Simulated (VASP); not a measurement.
Computed with PBE GGA, VASP's PBE PAW potentials (set 64) (plane waves; VASP).

VASP input:

### INCAR
```
IBRION = 2
ISMEAR = 0
LWAVE = .False.
SYSTEM = NaBr
NSW = 30   # most ionic steps
NELM = 100   # most electronic steps
GGA = PE
ENCUT = 480   # plane-wave cut-off (eV)
PREC = Accurate
LMAXMIX = 4
SIGMA = 0.05
LCHARG = .False.
EDIFFG = -0.01   # ionic stop
LASPH = .True.   # aspherical one-centre terms
EDIFF = 1E-7   # SCF stop (eV)
ALGO = Normal
ISIF = 2   # forces and stress, cell fixed
LREAL = .False.
```

### POSCAR
```
NaBr
1.0
  0.0000000000   3.0090669175   2.9789762483
  2.9789762483   0.0000000000   2.9789762483
  2.9789762483   3.0090669175   0.0000000000
Na Br
1 1
Cartesian
  0.0000000000   0.0000000000   0.0000000000
  2.9789762483   3.0090669175   2.9789762483
```

### KPOINTS
```
Automatic mesh
0
Gamma
8 8 8
0 0 0
```

POTCAR, in this order: Na_pv Br (PBE.64 set). Program: vasp_std.

Task: Predict the energy per atom (σ→0), band gap (on the k-mesh).

Result: 
The energy per atom (σ→0) is -3.058 eV/atom. The band gap (on the k-mesh) is 4.14 eV.

File OSZICAR:
```
...
DAV:   7    -0.611300872527E+01    0.11266E-01   -0.87705E-02  1502   0.190E+00    0.562E-01
DAV:   8    -0.611684367583E+01   -0.38350E-02   -0.64082E-03  1370   0.814E-01    0.109E-01
DAV:   9    -0.611682042951E+01    0.23246E-04   -0.10333E-04  1547   0.108E-01    0.575E-02
DAV:  10    -0.611687854453E+01   -0.58115E-04   -0.10797E-04  1385   0.102E-01    0.119E-02
DAV:  11    -0.611687842867E+01    0.11586E-06   -0.73692E-06  1478   0.309E-02    0.156E-03
DAV:  12    -0.611687878942E+01   -0.36075E-06   -0.47878E-07  1448   0.747E-03    0.653E-04
DAV:  13    -0.611687884649E+01   -0.57069E-07   -0.95785E-08  1400   0.248E-03
   1 F= -.61168788E+01 E0= -.61168788E+01  d E =-.611688E+01
```

The compound is NaBr in the rock salt structure. This cell was strained or had an atom moved on purpose.
